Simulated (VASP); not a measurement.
Computed with PBE GGA, VASP's PBE PAW potentials (set 64) (plane waves; VASP).

A VASP calculation is set up with these files.

File KPOINTS:
```
Automatic mesh
0
Gamma
5 5 1
0 0 0
```

INCAR:
```
# general
SYSTEM =Hf16CO
PREC   =Normal
ENCUT  =400
LREAL  =.FALSE.   # projection in real space or not
LASPH  =.TRUE.   # aspherical one-centre terms

# electronic loop
EDIFF  =1E-6
NELM   =100   # most electronic steps
NELMIN =4
ALGO   =Normal   # blocked Davidson
LMAXMIX=6   # l cut-off of mixed one-centre charges

# smearing
ISMEAR =1   # Methfessel-Paxton
SIGMA  =0.1   # width (eV)

# functional
GGA    =PE

# output
LWAVE  =.FALSE.
LCHARG =.FALSE.
LORBIT =11   # lm-projected
LVHAR  =.TRUE.

# other
LDIPOL =.TRUE.
IDIPOL =3
DIPOL  =0.5 0.5 0.5
```

**POSCAR**
```
Hf16CO
1
    6.3898045719     0.0000000000     0.0000000000
    3.1949022860     5.5337330082     0.0000000000
    0.0000000000     0.0000000000    21.5389683049
Hf C O
16 1 1
Direct
  0.8332475979   0.3327917702   0.3283467097
  0.3339596319   0.3327917702   0.3283467097
  0.8331819363   0.8336351274   0.3284753897
  0.3334367498   0.8331255003   0.3282272420
  0.9994104190   0.0007179664   0.4372543421
  0.4998716146   0.0007179664   0.4372543421
  0.9993529858   0.5012940284   0.4374311729
  0.4998005981   0.5003988037   0.4373521678
  0.8357350652   0.3318002388   0.5630871389
  0.3324636961   0.3318002388   0.5630871389
  0.8331267341   0.8337455317   0.5622490630
  0.3336663964   0.8326662072   0.5622117439
  0.0068771145   0.0004996621   0.6741203273
  0.4926232234   0.0004996621   0.6741203273
  0.9975637503   0.5048724993   0.6726367761
  0.4979864955   0.5040270091   0.6730601334
  0.2545616682   0.9908766636   0.7584839250
  0.2497983228   0.0004033544   0.8136293501
```

POTCAR, in this order: Hf C O (PBE.64 set). Program: vasp_std. Read from the step before: WAVECAR.

What VASP printed:

### OSZICAR
```
       N       E                     dE             d eps       ncg     rms          rms(c)
DAV:   1    -0.167968089136E+03   -0.16797E+03   -0.50715E-02  1636   0.464E-01    0.417E-01
DAV:   2    -0.169690532810E+03   -0.17224E+01   -0.86839E+00  1620   0.546E+00    0.575E+00
DAV:   3    -0.167909679118E+03    0.17809E+01   -0.72773E+00  1580   0.481E+00    0.323E-01
DAV:   4    -0.167953456669E+03   -0.43778E-01   -0.34237E-01  1436   0.106E+00    0.130E-01
DAV:   5    -0.167956463525E+03   -0.30069E-02   -0.30216E-02  1356   0.340E-01    0.903E-02
DAV:   6    -0.167956475295E+03   -0.11771E-04   -0.45106E-03  1348   0.138E-01    0.643E-02
DAV:   7    -0.167956391869E+03    0.83427E-04   -0.60165E-04  1492   0.570E-02    0.476E-02
DAV:   8    -0.167956324232E+03    0.67637E-04   -0.15457E-04  1532   0.314E-02    0.303E-02
DAV:   9    -0.167956293042E+03    0.31190E-04   -0.70566E-05  1484   0.216E-02    0.156E-02
DAV:  10    -0.167956287241E+03    0.58007E-05   -0.22723E-05  1412   0.120E-02    0.101E-02
DAV:  11    -0.167956284975E+03    0.22663E-05   -0.44811E-06   900   0.514E-03    0.674E-03
DAV:  12    -0.167956283691E+03    0.12842E-05   -0.18723E-06   796   0.405E-03    0.402E-03
DAV:  13    -0.167956282906E+03    0.78480E-06   -0.15708E-06   772   0.369E-03
   1 F= -.16795628E+03 E0= -.16795732E+03  d E =0.310379E-02
```

**OUTCAR**
```
------------------------ aborting loop because EDIFF is reached ----------------------------------------
  FORCE on cell =-STRESS in cart. coord.  units (eV):
  Direction    XX          YY          ZZ          XY          YZ          ZX
  --------------------------------------------------------------------------------------
  Total       -7.0100989     -4.9261801     -5.1395134     -0.0000000     -0.7398239     -0.0000000
  in kB      -14.7470126    -10.3631119    -10.8118972     -0.0000000     -1.5563535     -0.0000000
  external PRESSURE =     -11.9740073 kB  Pullay stress =       0.0000000 kB
  volume of cell :      761.61
      direct lattice vectors                 reciprocal lattice vectors
     6.389804572  0.000000000  0.000000000     0.156499309 -0.090354919  0.000000000
     3.194902286  5.533733008  0.000000000     0.000000000  0.180709839  0.000000000
     0.000000000  0.000000000 21.538968305     0.000000000  0.000000000  0.046427479
 POSITION                                       TOTAL-FORCE (eV/Angst)
 -----------------------------------------------------------------------------------
      6.38753      1.84158      7.07225        -0.003165     -0.004935      0.129074
      3.19717      1.84158      7.07225         0.003165     -0.004935      0.129074
      7.98725      4.61311      7.07502         0.000000      0.015878      0.056369
      4.79235      4.61029      7.06968         0.000000      0.000164      0.096559
      6.38833      0.00397      9.41801         0.005574      0.031412      0.040188
      3.19638      0.00397      9.41801        -0.005574      0.031412      0.040188
      7.98726      2.77403      9.42182         0.000000      0.000461      0.011029
      4.79235      2.76907      9.42011        -0.000000     -0.020571     -0.022263
      6.40025      1.83609     12.12832         0.030205      0.003148      0.025812
      3.18445      1.83609     12.12832        -0.030205      0.003148      0.025812
      7.98725      4.61373     12.11026         0.000000      0.015072      0.008201
      4.79235      4.60775     12.10946        -0.000000     -0.005989     -0.024328
      0.04554      0.00276     14.51986        -0.030324      0.027384     -0.082200
      3.14936      0.00276     14.51986         0.030324      0.027384     -0.082200
      7.98726      2.79383     14.48790         0.000000      0.043074      0.004806
      4.79235      2.78915     14.49702         0.000000      0.047243      0.018652
      4.79235      5.48325     16.33696        -0.000000     -0.149306     -0.198116
      1.59745      0.00223     17.52474        -0.000000     -0.060042     -0.176656
 -----------------------------------------------------------------------------------
    total drift:                               -0.000197     -0.001117      0.000141
  FREE ENERGIE OF THE ION-ELECTRON SYSTEM (eV)
  ---------------------------------------------------
  free  energy   TOTEN  =      -167.9562829060 eV

  energy  without entropy=     -167.9593866983  energy(sigma->0) =     -167.95731750

 total charge

# of ion       s       p       d       tot
------------------------------------------
    1        0.654   0.376   1.946   2.976
    2        0.654   0.376   1.946   2.976
    3        0.654   0.375   1.953   2.982
    4        0.653   0.374   1.948   2.975
    5        0.622   0.497   1.994   3.113
    6        0.622   0.497   1.994   3.113
    7        0.621   0.492   1.994   3.107
    8        0.620   0.498   1.990   3.108
    9        0.616   0.492   1.977   3.085
   10        0.616   0.492   1.977   3.085
   11        0.616   0.482   1.972   3.070
   12        0.617   0.500   1.970   3.087
   13        0.618   0.437   1.999   3.054
   14        0.618   0.437   1.999   3.054
   15        0.640   0.391   1.927   2.958
   16        0.630   0.380   1.934   2.944
   17        0.939   1.537   0.000   2.476
   18        1.636   3.506   0.000   5.142
--------------------------------------------------
tot         12.645  12.139  31.521  56.305
```
(Selected blocks of OUTCAR.)

This is a static run: the electronic loop converged, but the atoms were held fixed and aren't fully relaxed (forces up to 0.25 eV/Å).  At this cut-off the stress carries a Pulay error, which pulls relaxed volumes low.

The cell is a thin slab with vacuum, built from Hf (hcp): (001) face, CO adsorbed.
